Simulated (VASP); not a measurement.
Consider the following.

```
CELL_PARAMETERS angstrom
      5.03000     0.00000     0.00000
     -2.51500     4.35611     0.00000
      0.00000     0.00000     4.09000
ATOMIC_POSITIONS crystal
  Cu 0.50000 0.00000 0.50000
  Cu 0.50000 0.50000 0.50000
  Cu 0.00000 0.50000 0.50000
  Cu 0.33333 0.66667 0.00000
  Cu 0.66667 0.33333 0.00000
  Tb 0.00000 0.00000 0.00000
```
Starting moments (μB, in the order of the record's atoms Cu Cu Cu Cu Cu Tb): 0.0 0.0 0.0 0.0 0.0 6.0.

These are PBEsol GGA, VASP's PBE PAW potentials (set 64) (plane waves; VASP 6.6.1) values and carry that method's errors. Run with 300 eV cut-off, 5×5×5 Γ-centred mesh, Fermi-Dirac smearing of 0.10 eV, potentials Cu Tb.

At this cut-off the stress carries a Pulay error, which pulls relaxed volumes low.

Question: Give the stress tensor in GPa (positive for a compressed cell).

Answer: 
```
-5.89   0.00   0.00
 0.00  -5.89   0.00
 0.00   0.00  -6.37
```
The pressure is its mean diagonal, -6.05 GPa.

The structure comes from a measured TbCu5 entry of the Crystallography Open Database, whose conditions weren't checked. The cell was not relaxed at this level. The k-mesh is coarse (spacing up to 0.31 per Å, 2π included), so the numbers may not be converged in it.
